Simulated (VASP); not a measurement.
Method: r2SCAN meta-GGA, VASP's PBE PAW potentials (set 64) (plane waves; VASP).

VASP input:

POSCAR:
```
GeSe
1
   11.1901693855     0.0000000000     0.0000000000
    0.0000000000     3.8273569977    -0.0000000000
    0.0000000000    -0.0000000000     4.5750782365
Ge Se
4 4
Direct
  0.1289245544   0.2500000000   0.1203688992
  0.3710754456   0.7500000000   0.6203688992
  0.8710754456   0.7500000000   0.8796311008
  0.6289245544   0.2500000000   0.3796311008
  0.8507075395   0.2500000000   0.5103385475
  0.6492924605   0.7500000000   0.0103385475
  0.1492924605   0.7500000000   0.4896614525
  0.3507075395   0.2500000000   0.9896614525
```

### INCAR
```
ALGO=Normal
EDIFF=1E-6
EDIFFG=-0.02
ENCUT=400
IBRION=2
ISIF=3
ISMEAR=0
LASPH=.True.
LCHARG=.False.
LMAXMIX=4
LMIXTAU=.True.
LREAL=.False.
LWAVE=.False.
METAGGA=R2SCAN
NELM=100
NSW=60
PREC=Accurate
SIGMA=0.05
SYSTEM=GeSe
```

**KPOINTS**
```
Automatic mesh
0
Gamma
2 5 5
0 0 0
```

POTCAR, in this order: Ge_d Se (PBE.64 set). Program: vasp_std.

The run wrote:

### OSZICAR
```
       N       E                     dE             d eps       ncg     rms          rms(c)
DAV:   1     0.767192644426E+03    0.76719E+03   -0.32904E+04  2184   0.309E+03
DAV:   2     0.407745335598E+02   -0.72642E+03   -0.69837E+03  1728   0.899E+02
DAV:   3    -0.112959476481E+03   -0.15373E+03   -0.14775E+03  2048   0.216E+02
DAV:   4    -0.124182800206E+03   -0.11223E+02   -0.11119E+02  2056   0.668E+01
DAV:   5    -0.124495598340E+03   -0.31280E+00   -0.31242E+00  2032   0.117E+01    0.744E+00
DAV:   6    -0.121491233740E+03    0.30044E+01   -0.16874E+00  2344   0.102E+01    0.516E+00
DAV:   7    -0.112866286423E+03    0.86249E+01   -0.22537E+00  1912   0.581E+00    0.143E+00
DAV:   8    -0.114270047711E+03   -0.14038E+01   -0.12303E+00  1824   0.523E+00    0.542E-01
DAV:   9    -0.113469110825E+03    0.80094E+00   -0.35970E-01  1904   0.280E+00    0.371E-01
DAV:  10    -0.114163315566E+03   -0.69420E+00   -0.19562E-01  1792   0.188E+00    0.195E-01
DAV:  11    -0.114303776608E+03   -0.14046E+00   -0.60801E-02  1872   0.123E+00    0.142E-01
DAV:  12    -0.114302632090E+03    0.11445E-02   -0.98278E-03  2120   0.633E-01    0.104E-01
DAV:  13    -0.114307208397E+03   -0.45763E-02   -0.52669E-03  1944   0.391E-01    0.304E-02
DAV:  14    -0.114309169822E+03   -0.19614E-02   -0.74691E-04  1976   0.144E-01    0.254E-02
DAV:  15    -0.114309277138E+03   -0.10732E-03   -0.18976E-04  1952   0.797E-02    0.179E-02
DAV:  16    -0.114309373347E+03   -0.96209E-04   -0.13855E-04  1952   0.833E-02    0.557E-03
DAV:  17    -0.114309444643E+03   -0.71296E-04   -0.35270E-05  1640   0.342E-02    0.515E-03
DAV:  18    -0.114309427644E+03    0.16999E-04   -0.71989E-06  1672   0.135E-02    0.391E-03
DAV:  19    -0.114309441550E+03   -0.13906E-04   -0.35374E-06  1480   0.105E-02    0.132E-03
DAV:  20    -0.114309443334E+03   -0.17845E-05   -0.13644E-06  1160   0.919E-03    0.722E-04
DAV:  21    -0.114309443707E+03   -0.37274E-06   -0.54370E-07  1040   0.546E-03
   1 F= -.11430944E+03 E0= -.11430944E+03  d E =-.114309E+03
       N       E                     dE             d eps       ncg     rms          rms(c)
DAV:   1    -0.114313526563E+03   -0.40832E-02   -0.15078E-01  2616   0.287E+00    0.392E-01
DAV:   2    -0.114311050616E+03    0.24759E-02   -0.64786E-03  2200   0.954E-01    0.217E-01
DAV:   3    -0.114310017524E+03    0.10331E-02   -0.25400E-03  2288   0.525E-01    0.437E-02
DAV:   4    -0.114310018133E+03   -0.60859E-06   -0.74679E-04  1888   0.270E-01    0.228E-02
DAV:   5    -0.114310056314E+03   -0.38181E-04   -0.12140E-04  1904   0.745E-02    0.859E-03
DAV:   6    -0.114310054664E+03    0.16501E-05   -0.75398E-05  1792   0.538E-02    0.448E-03
DAV:   7    -0.114310090130E+03   -0.35467E-04   -0.17585E-05  1536   0.252E-02    0.278E-03
DAV:   8    -0.114310090898E+03   -0.76781E-06   -0.12925E-06  1224   0.774E-03
   2 F= -.11431009E+03 E0= -.11431009E+03  d E =-.647191E-03
       N       E                     dE             d eps       ncg     rms          rms(c)
DAV:   1    -0.114310187283E+03   -0.97152E-04   -0.33013E-03  2616   0.422E-01    0.580E-02
DAV:   2    -0.114310131257E+03    0.56026E-04   -0.14128E-04  2200   0.143E-01    0.322E-02
DAV:   3    -0.114310103925E+03    0.27332E-04   -0.57537E-05  2248   0.767E-02    0.643E-03
DAV:   4    -0.114310103197E+03    0.72811E-06   -0.18851E-05  1864   0.432E-02    0.337E-03
DAV:   5    -0.114310104865E+03   -0.16677E-05   -0.37305E-06  1352   0.139E-02    0.137E-03
DAV:   6    -0.114310104628E+03    0.23682E-06   -0.27324E-06  1352   0.108E-02
   3 F= -.11431010E+03 E0= -.11431010E+03  d E =-.660921E-03
       N       E                     dE             d eps       ncg     rms          rms(c)
DAV:   1    -0.114312653915E+03   -0.25491E-02   -0.67203E-02  2216   0.194E+00    0.318E-01
DAV:   2    -0.114311142042E+03    0.15119E-02   -0.47219E-03  2192   0.867E-01    0.183E-01
DAV:   3    -0.114310426468E+03    0.71557E-03   -0.12345E-03  2312   0.424E-01    0.377E-02
DAV:   4    -0.114310446776E+03   -0.20308E-04   -0.64914E-04  1904   0.231E-01    0.176E-02
DAV:   5    -0.114310478310E+03   -0.31534E-04   -0.10432E-04  1784   0.689E-02    0.977E-03
DAV:   6    -0.114310490465E+03   -0.12155E-04   -0.38274E-05  1784   0.353E-02    0.311E-03
DAV:   7    -0.114310497803E+03   -0.73387E-05   -0.10923E-05  1520   0.185E-02    0.165E-03
DAV:   8    -0.114310498155E+03   -0.35202E-06   -0.18947E-06  1368   0.850E-03
   4 F= -.11431050E+03 E0= -.11431050E+03  d E =-.393527E-03
```

OUTCAR:
```
------------------------ aborting loop because EDIFF is reached ----------------------------------------
  FORCE on cell =-STRESS in cart. coord.  units (eV):
  Direction    XX          YY          ZZ          XY          YZ          ZX
  --------------------------------------------------------------------------------------
  Total       -0.0316293     -0.0984009      0.0098996      0.0000000     -0.0000000      0.0000000
  in kB       -0.2583633     -0.8037851      0.0808648      0.0000000     -0.0000000      0.0000000
  external PRESSURE =      -0.3270945 kB  Pullay stress =       0.0000000 kB
  volume of cell :      196.14
      direct lattice vectors                 reciprocal lattice vectors
    11.192149868  0.000000000  0.000000000     0.089348339  0.000000000  0.000000000
     0.000000000  3.818674856  0.000000000     0.000000000  0.261870947 -0.000000000
     0.000000000  0.000000000  4.589270301     0.000000000 -0.000000000  0.217899564
 POSITION                                       TOTAL-FORCE (eV/Angst)
 -----------------------------------------------------------------------------------
      1.44046      0.95467      0.55053        -0.008558      0.000000      0.013937
      4.15562      2.86401      2.84516         0.008558      0.000000      0.013937
      9.75169      2.86401      4.03874         0.008558     -0.000000     -0.013937
      7.03653      0.95467      1.74411        -0.008558     -0.000000     -0.013937
      9.52012      0.95467      2.34041        -0.006637      0.000000      0.013253
      7.26811      2.86401      0.04578         0.006637      0.000000      0.013253
      1.67203      2.86401      2.24886         0.006637     -0.000000     -0.013253
      3.92404      0.95467      4.54349        -0.006637     -0.000000     -0.013253
 -----------------------------------------------------------------------------------
    total drift:                                0.000000     -0.000000     -0.000000
  FREE ENERGIE OF THE ION-ELECTRON SYSTEM (eV)
  ---------------------------------------------------
  free  energy   TOTEN  =      -114.3104981554 eV

  energy  without entropy=     -114.3104981554  energy(sigma->0) =     -114.31049816

 reached required accuracy - stopping structural energy minimisation
```
(Selected blocks of OUTCAR.)

CONTCAR:
```
GeSe
   1.00000000000000
    11.1921498683336171    0.0000000000000000    0.0000000000000000
     0.0000000000000000    3.8186748556624606    0.0000000000000000
     0.0000000000000000    0.0000000000000000    4.5892703013278968
  Ge              Se
     4     4
Direct
     0.1287022687122946    0.2500000000000000    0.1199596906546797
     0.3712977312877054    0.7500000000000000    0.6199596906546797
     0.8712977312877053    0.7500000000000000    0.8800403093453203
     0.6287022687122947    0.2500000000000000    0.3800403093453203
     0.8506066022906683    0.2500000000000000    0.5099746699065693
     0.6493933977093317    0.7500000000000000    0.0099746699065693
     0.1493933977093317    0.7500000000000000    0.4900253300934307
     0.3506066022906683    0.2500000000000000    0.9900253300934307
```

The structure was generated: GeSe was put into the GeS type (Pnma), which need not be its known phase. This run relaxes it. Symmetry was kept, so distortions that lower it aren't found. The start is the result of an earlier pass.
